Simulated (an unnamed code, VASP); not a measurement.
# ZrRhS3: VASP beside the unnamed code

One calculation is typed for both programs; each brings its own data sets. How far apart do they land? The cell is taken from a series of runs on this material, whose earlier steps may have relaxed, scaled, displaced or heated it; both programs get it as it stands.

Main program and level: unnamed code; plane waves, with VASP 6.6.1 beside it; PBEsol.

## Step 1: Set-up

It takes space group Pm-3m (No. 221, cubic). Conventional cell: a = 4.456 Å, b = 4.456 Å, c = 4.456 Å, α = 90.00°, β = 90.00°, γ = 90.00°. Rh has 6 S at 2.23 Å nearest. Nearest to Zr lie 12 S at 3.15 Å. Nearest to S lie 2 Rh at 2.23 Å and 4 Zr at 3.15 Å. Farther neighbours and most contacts between anions are not listed.

## Step 2: VASP: relaxation of cell and atoms, PBEsol

The relaxed volume is the usual yardstick between codes: in a stiff, nearly cubic crystal its relative difference is about their pressure difference at one cell divided by the bulk modulus.

Lines of VASP's logs that name or quote its potential files are left out.

INCAR reads:

```
ALGO     = Normal         # electronic algorithm
EDIFF    = 1E-6           # SCF threshold, eV
EDIFFG   = -0.015         # ionic threshold
ENCUT    = 600            # plane-wave cutoff, eV
GGA      = PS             # functional
IBRION   = 2              # ionic algorithm
ISIF     = 3              # what is computed and relaxed
ISMEAR   = -1             # smearing method
LASPH    = True           # aspherical terms in the spheres
LCHARG   = False          # write CHGCAR
LREAL    = False          # projectors in reciprocal space
LWAVE    = False          # write WAVECAR
NELM     = 100            # most SCF steps
NSW      = 90             # ionic steps
PREC     = Accurate       # precision mode
SIGMA    = 0.05           # smearing width, eV
```

POSCAR reads:

```
ZrRhS3
1.0
    4.4560000000      0.0000000000      0.0000000000
    0.0000000000      4.4560000000      0.0000000000
    0.0000000000      0.0000000000      4.4560000000
Rh Zr S
1 1 3
Direct
    0.0000000000      0.0000000000      0.0000000000
    0.5000000000      0.5000000000      0.5000000000
    0.5000000000      0.0000000000      0.0000000000
    0.0000000000      0.5000000000      0.0000000000
    0.0000000000      0.0000000000      0.5000000000
```

KPOINTS reads:

```
k-points
0
Gamma
  6 6 6
```

Potentials, in the order of the species: Rh_pv, Zr_sv and S (PBE family, release 64).

Run with:

```console
> mpirun -np 1 vasp_std > vasp.out
```

Numbers of over 12 decimals in the logs are rounded to 6 here.

Output:

```text
[banner, memory and clock lines left out]
POSCAR found type information on POSCAR RhZrS
 POSCAR found :  3 types and       5 ions
|                                                                             |
|                                                                             |
|     You enforced a specific xc type in the INCAR file but a different       |
|     [... a line on the potential file left out ...]
|     I HOPE YOU KNOW WHAT YOU ARE DOING!                                     |
|                                                                             |

 LDA part: xc-table for (Slater+PW92), standard interpolation
 POSCAR, INCAR and KPOINTS ok, starting setup
 FFT: planning ... GRIDC
 FFT: planning ... GRID_SOFT
 FFT: planning ... GRID
 WAVECAR not read
 entering main loop
N       E                     dE             d eps       ncg     rms          rms(c)
DAV:   1     0.422801633319E+03    0.42280E+03   -0.26060E+04  1168   0.178E+03
DAV:   2    -0.189039676650E+01   -0.42469E+03   -0.41478E+03  1206   0.441E+02
DAV:   3    -0.343547491224E+02   -0.32464E+02   -0.31446E+02  1655   0.102E+02
DAV:   4    -0.357827518214E+02   -0.14280E+01   -0.14225E+01  1576   0.186E+01
DAV:   5    -0.358351139965E+02   -0.52362E-01   -0.52340E-01  1564   0.239E+00    0.282E+01
DAV:   6    -0.315576709500E+02    0.42774E+01   -0.18092E+01  1448   0.173E+01    0.139E+01
DAV:   7    -0.318550318787E+02   -0.29736E+00   -0.65863E+00  1417   0.119E+01    0.989E+00
DAV:   8    -0.314628934394E+02    0.39214E+00   -0.29461E+00  1387   0.113E+01    0.396E+00
DAV:   9    -0.314170343111E+02    0.45859E-01   -0.33040E-01  1305   0.378E+00    0.547E-01
DAV:  10    -0.314161920522E+02    0.84226E-03   -0.20810E-02  1492   0.696E-01    0.301E-01
DAV:  11    -0.314165260056E+02   -0.33395E-03   -0.23547E-03  1329   0.350E-01    0.106E-01
DAV:  12    -0.314163381966E+02    0.18781E-03   -0.11283E-03  1439   0.211E-01    0.227E-02
DAV:  13    -0.314163419453E+02   -0.37486E-05   -0.78690E-05  1420   0.506E-02    0.174E-02
DAV:  14    -0.314163381982E+02    0.37470E-05   -0.29023E-05  1388   0.215E-02    0.253E-03
DAV:  15    -0.314163383682E+02   -0.16998E-06   -0.21517E-06   796   0.574E-03
   1 F= -.31416338E+02 E0= -.31409711E+02  d E =-.314163E+02
       N       E                     dE             d eps       ncg     rms          rms(c)
DAV:   1    -0.335821613502E+02   -0.21658E+01   -0.45388E+01  1127   0.612E+01    0.104E+01
DAV:   2    -0.329034067295E+02    0.67875E+00   -0.23119E+01  1231   0.409E+01    0.130E+01
DAV:   3    -0.319042951329E+02    0.99911E+00   -0.18035E+01  1380   0.188E+01    0.426E+00
DAV:   4    -0.315048725787E+02    0.39942E+00   -0.93067E-01  1415   0.418E+00    0.247E+00
DAV:   5    -0.314042618690E+02    0.10061E+00   -0.45614E-01  1580   0.363E+00    0.975E-01
DAV:   6    -0.314085448155E+02   -0.42829E-02   -0.42066E-02  1571   0.117E+00    0.384E-01
DAV:   7    -0.314075353885E+02    0.10094E-02   -0.17081E-02  1472   0.800E-01    0.232E-01
DAV:   8    -0.314073063020E+02    0.22909E-03   -0.19738E-03  1434   0.233E-01    0.850E-02
DAV:   9    -0.314073401534E+02   -0.33851E-04   -0.64546E-04  1699   0.111E-01    0.619E-02
DAV:  10    -0.314072792424E+02    0.60911E-04   -0.21715E-04  1432   0.621E-02    0.155E-02
DAV:  11    -0.314072727393E+02    0.65031E-05   -0.26038E-05  1493   0.234E-02    0.429E-03
DAV:  12    -0.314072726686E+02    0.70651E-07   -0.79934E-07   758   0.533E-03
   2 F= -.31407273E+02 E0= -.31400530E+02  d E =0.906570E-02
       N       E                     dE             d eps       ncg     rms          rms(c)
DAV:   1    -0.321558972231E+02   -0.74862E+00   -0.13289E+01  1136   0.322E+01    0.732E+00
DAV:   2    -0.324304424607E+02   -0.27455E+00   -0.14921E+01  1276   0.252E+01    0.649E+00
DAV:   3    -0.314740635318E+02    0.95638E+00   -0.34197E+00  1307   0.142E+01    0.156E+00
DAV:   4    -0.314599503665E+02    0.14113E-01   -0.75916E-01  1575   0.476E+00    0.123E+00
DAV:   5    -0.314473252502E+02    0.12625E-01   -0.18168E-01  1289   0.268E+00    0.506E-01
DAV:   6    -0.314463910875E+02    0.93416E-03   -0.23593E-02  1687   0.758E-01    0.373E-01
DAV:   7    -0.314469168685E+02   -0.52578E-03   -0.27329E-03  1484   0.244E-01    0.130E-01
DAV:   8    -0.314470173134E+02   -0.10044E-03   -0.18283E-03  1587   0.245E-01    0.738E-02
DAV:   9    -0.314469388996E+02    0.78414E-04   -0.45722E-04  1356   0.124E-01    0.164E-02
DAV:  10    -0.314469418409E+02   -0.29413E-05   -0.21634E-05  1556   0.259E-02    0.485E-03
DAV:  11    -0.314469432372E+02   -0.13963E-05   -0.21263E-06   977   0.762E-03    0.383E-03
DAV:  12    -0.314469428591E+02    0.37814E-06   -0.31238E-07   661   0.355E-03
   3 F= -.31446943E+02 E0= -.31440262E+02  d E =-.306045E-01
[... lines that VASP prints between these steps are left out, but for these:]
 reached required accuracy - stopping structural energy minimisation
```

Hardware: 1 MPI rank of an x86-64 processor (model not recorded), shared host.

OUTCAR, selected parts (step 2):

```text
 ion  position               nearest neighbor table
   1  0.000  0.000  0.000-   3 2.23   4 2.23   5 2.23   5 2.23   4 2.23   3 2.23
   2  0.500  0.500  0.500-   3 3.15   4 3.15   5 3.15   3 3.15   4 3.15   3 3.15   5 3.15   3 3.15
                             4 3.15   5 3.15   4 3.15   5 3.15
   3  0.500  0.000  0.000-   1 2.23   1 2.23   2 3.15   2 3.15   2 3.15   2 3.15
   4  0.000  0.500  0.000-   1 2.23   1 2.23   2 3.15   2 3.15   2 3.15   2 3.15
   5  0.000  0.000  0.500-   1 2.23   1 2.23   2 3.15   2 3.15   2 3.15   2 3.15

----------------------------------------------------------------------------------------

  volume of cell :      88.4781

  direct lattice vectors                    reciprocal lattice vectors
     4.456000000  0.000000000  0.000000000     0.224416517  0.000000000  0.000000000
     0.000000000  4.456000000  0.000000000     0.000000000  0.224416517  0.000000000
     0.000000000  0.000000000  4.456000000     0.000000000  0.000000000  0.224416517

 Following reciprocal coordinates:
            Coordinates               Weight
  0.000000  0.000000  0.000000      1.000000
  0.166667  0.000000  0.000000      6.000000
  0.333333  0.000000  0.000000      6.000000
  0.500000  0.000000  0.000000      3.000000
  0.166667  0.166667  0.000000     12.000000
  0.333333  0.166667  0.000000     24.000000
  0.500000  0.166667  0.000000     12.000000
  0.333333  0.333333  0.000000     12.000000
  0.500000  0.333333  0.000000     12.000000
  0.500000  0.500000  0.000000      3.000000
  0.166667  0.166667  0.166667      8.000000
  0.333333  0.166667  0.166667     24.000000
  0.500000  0.166667  0.166667     12.000000
  0.333333  0.333333  0.166667     24.000000
  0.500000  0.333333  0.166667     24.000000
  0.500000  0.500000  0.166667      6.000000
  0.333333  0.333333  0.333333      8.000000
[...]
11       1.3746      2.00000
     12       2.2333      2.00000
     13       2.5056      2.00000
     14       2.5350      2.00000
     15       2.8431      2.00000
     16       4.0536      2.00000
     17       5.1878      2.00000
     18       5.4570      2.00000
     19       5.7349      2.00000
     20       6.5406      2.00000
     21       7.3480      2.00000
     22       7.9250      1.95381
     23       8.5686      0.00022
     24       8.9040      0.00000
     25       9.4550      0.00000
     26       9.4788      0.00000
     27       9.7697      0.00000

 k-point    14 :       0.3333    0.3333    0.1667
  band No.  band energies     occupation
      1     -42.7551      2.00000
      2     -38.5252      2.00000
      3     -38.5252      2.00000
      4     -38.5236      2.00000
      5     -20.6741      2.00000
      6     -20.6737      2.00000
      7     -20.6663      2.00000
      8      -5.7998      2.00000
      9      -4.8090      2.00000
     10      -4.7845      2.00000
     11       1.3750      2.00000
     12       1.9733      2.00000
     13       2.0337      2.00000
     14       2.4637      2.00000
     15       2.7645      2.00000
     16       3.4979      2.00000
     17       5.4833      2.00000
     18       5.7764      2.00000
     19       6.6750      2.00000
     20       6.8396      2.00000
     21       7.0600      2.00000
     22       7.3385      2.00000
     23       8.6188      0.00008
     24       8.9646      0.00000
     25       9.1046      0.00000
     26       9.6104      0.00000
     27      10.0379      0.00000

 k-point    15 :       0.5000    0.3333    0.1667
  band No.  band energies     occupation
      1     -42.7550      2.00000
      2     -38.5260      2.00000
      3     -38.5252      2.00000
      4     -38.5236      2.00000
      5     -20.6774      2.00000
      6     -20.6734      2.00000
      7     -20.6659      2.00000
      8      -5.5823      2.00000
      9      -4.8633      2.00000
     10      -4.7696      2.00000
     11       1.2463      2.00000
     12       1.5544      2.00000
     13       1.9026      2.00000
     14       2.4564      2.00000
     15       2.5938      2.00000
     16       3.4533      2.00000
     17       5.5030      2.00000
     18       5.6905      2.00000
     19       6.6318      2.00000
     20       7.1006      2.00000
     21       7.2223      2.00000
     22       7.6260      1.99988
     23       8.9528      0.00000
     24       9.0620      0.00000
     25       9.2926      0.00000
     26       9.6027      0.00000
     27       9.9101      0.00000

 k-point    16 :       0.5000    0.5000    0.1667
  band No.  band energies     occupation
      1     -42.7549      2.00000
      2     -38.5260      2.00000
      3     -38.5260      2.00000
      4     -38.5236      2.00000
      5     -20.6768      2.00000
      6     -20.6768      2.00000
      7     -20.6655      2.00000
      8      -5.3771      2.00000
      9      -4.8195      2.00000
     10      -4.8195      2.00000
     11       1.0244      2.00000
     12       1.2709      2.00000
     13       1.6850      2.00000
     14       2.4753      2.00000
     15       2.4753      2.00000
     16       3.3481      2.00000
     17       5.6551      2.00000
     18       5.6551      2.00000
     19       7.0855      2.00000
     20       7.3781      2.00000
     21       7.4084      2.00000
     22       7.4084      2.00000
     23       8.7695      0.00000
     24       8.8339      0.00000
     25       9.6586      0.00000
     26       9.7328      0.00000
     27      10.1334      0.00000

------------------------ aborting loop because EDIFF is reached ----------------------------------------

  FORCE on cell =-STRESS in cart. coord.  units (eV):
  Direction    XX          YY          ZZ          XY          YZ          ZX
  --------------------------------------------------------------------------------------
  augment    59.93534    59.93534    59.93534    -0.00000    -0.00000    -0.00000
  -------------------------------------------------------------------------------------
  Total       -0.0068790     -0.0068790     -0.0068790     -0.0000000      0.0000000     -0.0000000
  in kB       -0.1210297     -0.1210297     -0.1210297     -0.0000000      0.0000000     -0.0000000
  external PRESSURE =      -0.1210297 kB  Pullay stress =       0.0000000 kB

 VOLUME and BASIS-vectors are now :
 -----------------------------------------------------------------------------
  energy-cutoff  :      600.00
  volume of cell :       91.06
      direct lattice vectors                 reciprocal lattice vectors
     4.498993085 -0.000000000 -0.000000000     0.222271958  0.000000000 -0.000000000
     0.000000000  4.498993085  0.000000000     0.000000000  0.222271958 -0.000000000
     0.000000000  0.000000000  4.498993085     0.000000000 -0.000000000  0.222271958

 POSITION                                       TOTAL-FORCE (eV/Angst)
 -----------------------------------------------------------------------------------
      0.00000      0.00000      0.00000         0.000000      0.000000      0.000000
      2.24950      2.24950      2.24950         0.000000      0.000000      0.000000
      2.24950     -0.00000     -0.00000        -0.000000      0.000000      0.000000
      0.00000      2.24950      0.00000        -0.000000      0.000000      0.000000
      0.00000      0.00000      2.24950        -0.000000      0.000000      0.000000
 -----------------------------------------------------------------------------------
    total drift:                                0.000000      0.000000      0.000000

  FREE ENERGIE OF THE ION-ELECTRON SYSTEM (eV)
  ---------------------------------------------------
  free  energy   TOTEN  =       -31.4469428591 eV

  energy  without entropy=      -31.4335815578  energy(sigma->0) =      -31.44026221

 reached required accuracy - stopping structural energy minimisation

[... 4 further parts left out ...]
```

This run has no spin polarisation, so a moment on Rh, if there is one, isn't seen. Its electron count is odd, so without a moment it is a metal by construction.

(Continued in part 2 of 2.)

[Lines on the potential files, build, host, timing and source positions are cut from VASP's logs without a mark.]

[Logs are printed without paths, hosts, clocks, repeated set-up lines and the standing remarks that a program may print on its own settings, such as how far it seeks lower states.]

[Hosts, paths, dates, database ids (printed as entryN), source tags and the programs' standing remarks are cut or masked in the printed files.]

[VASP runs that did not converge can be left out without a line of their own.]
